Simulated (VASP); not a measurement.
Calculation: PBE GGA, VASP's PBE PAW potentials (set 64) (plane waves; VASP).

Input for VASP

File POSCAR:
```
Mo(211) slab
1.0
  2.7401252014   0.0000000000   0.0000000000
  0.0000000000   4.4746060322   0.0000000000
  0.0000000000   0.0000000000  29.2755626197
Mo
11
direct
  0.3182759012   0.5000000000   0.2858826436
  0.6548563532   0.0000000000   0.3225836047
  0.0167074732   0.5000000000   0.3670140601
  0.3410551411   1.0000000000   0.4111063508
  0.6679192305   0.5000000000   0.4566445339
  0.0000000000   1.0000000000   0.5000000000
  0.3320807695   0.5000000000   0.5433554661
  0.6589448589   0.0000000000   0.5888936492
  0.9832925268   0.5000000000   0.6329859399
  0.3451436468   1.0000000000   0.6774163953
  0.6817240988   0.5000000000   0.7141173564
```

### INCAR
```
SYSTEM = Mo(211) slab
PREC = Normal
ENCUT = 400
EDIFF = 1E-6
NELM = 100
ALGO = Normal
LREAL = .FALSE.
LASPH = .TRUE.
ISMEAR = 1
SIGMA = 0.1
GGA = PE
LMAXMIX = 4
LWAVE = .FALSE.
LCHARG = .FALSE.
NELMIN = 4
LDIPOL = .TRUE.
IDIPOL = 3
DIPOL = 0.5 0.5 0.5
LVHAR = .TRUE.
LORBIT = 11
```

KPOINTS:
```
Automatic mesh
0
Gamma
10 6 1
0 0 0
```

POTCAR, in this order: Mo_sv (PBE.64 set). Program: vasp_std. Read from the step before: WAVECAR.

The run wrote:

**OSZICAR**
```
       N       E                     dE             d eps       ncg     rms          rms(c)
DAV:   1    -0.115833343249E+03   -0.11583E+03   -0.21468E-03  5960   0.256E-01    0.114E-01
DAV:   2    -0.115846467749E+03   -0.13125E-01   -0.56478E-02  6032   0.128E+00    0.522E-01
DAV:   3    -0.115832680967E+03    0.13787E-01   -0.37370E-02  6456   0.109E+00    0.803E-02
DAV:   4    -0.115832614633E+03    0.66334E-04   -0.99338E-04  5604   0.123E-01    0.147E-02
DAV:   5    -0.115832619819E+03   -0.51866E-05   -0.67444E-05  5808   0.236E-02    0.519E-03
DAV:   6    -0.115832620051E+03   -0.23216E-06   -0.53413E-06  4676   0.908E-03
   1 F= -.11583262E+03 E0= -.11583229E+03  d E =-.988412E-03
```

File OUTCAR:
```
------------------------ aborting loop because EDIFF is reached ----------------------------------------
  FORCE on cell =-STRESS in cart. coord.  units (eV):
  Direction    XX          YY          ZZ          XY          YZ          ZX
  --------------------------------------------------------------------------------------
  Total       -5.5565129     -4.4592967     -1.5565876      0.0000000      0.0000000      0.3211582
  in kB      -24.8017569    -19.9042806     -6.9479022      0.0000000      0.0000000      1.4335049
  external PRESSURE =     -17.2179799 kB  Pullay stress =       0.0000000 kB
  volume of cell :      358.95
      direct lattice vectors                 reciprocal lattice vectors
     2.740125201  0.000000000  0.000000000     0.364946828  0.000000000  0.000000000
     0.000000000  4.474606032  0.000000000     0.000000000  0.223483362  0.000000000
     0.000000000  0.000000000 29.275562620     0.000000000  0.000000000  0.034158182
 POSITION                                       TOTAL-FORCE (eV/Angst)
 -----------------------------------------------------------------------------------
      0.87212      2.23730      8.36938        -0.022418      0.000000     -0.001345
      1.79439      0.00000      9.44382        -0.006978      0.000000      0.021728
      0.04578      2.23730     10.74454        -0.005308      0.000000      0.014205
      0.93453      0.00000     12.03537         0.011000      0.000000      0.014290
      1.83018      2.23730     13.36853         0.004208      0.000000      0.005297
      0.00000      0.00000     14.63778        -0.000000      0.000000      0.000000
      0.90994      2.23730     15.90704        -0.004208      0.000000     -0.005297
      1.80559      0.00000     17.24019        -0.011000      0.000000     -0.014290
      2.69434      2.23730     18.53102         0.005308      0.000000     -0.014205
      0.94574      0.00000     19.83175         0.006978     -0.000000     -0.021728
      1.86801      2.23730     20.90619         0.022418     -0.000000      0.001345
 -----------------------------------------------------------------------------------
    total drift:                                0.000000      0.000000      0.000000
  FREE ENERGIE OF THE ION-ELECTRON SYSTEM (eV)
  ---------------------------------------------------
  free  energy   TOTEN  =      -115.8326200513 eV

  energy  without entropy=     -115.8316316392  energy(sigma->0) =     -115.83229058

 total charge

# of ion       s       p       d       tot
------------------------------------------
    1        2.394   6.098   4.013  12.506
    2        2.379   6.174   3.911  12.464
    3        2.386   6.204   3.932  12.522
    4        2.374   6.201   3.892  12.467
    5        2.376   6.202   3.886  12.465
    6        2.377   6.203   3.884  12.465
    7        2.376   6.202   3.886  12.465
    8        2.374   6.201   3.892  12.467
    9        2.386   6.204   3.932  12.522
   10        2.379   6.174   3.911  12.464
   11        2.394   6.098   4.013  12.506
--------------------------------------------------
tot         26.197  67.962  43.153 137.312
```
(Selected blocks of OUTCAR.)

The cell is a thin slab with vacuum, built from Mo (bcc): (211) face.
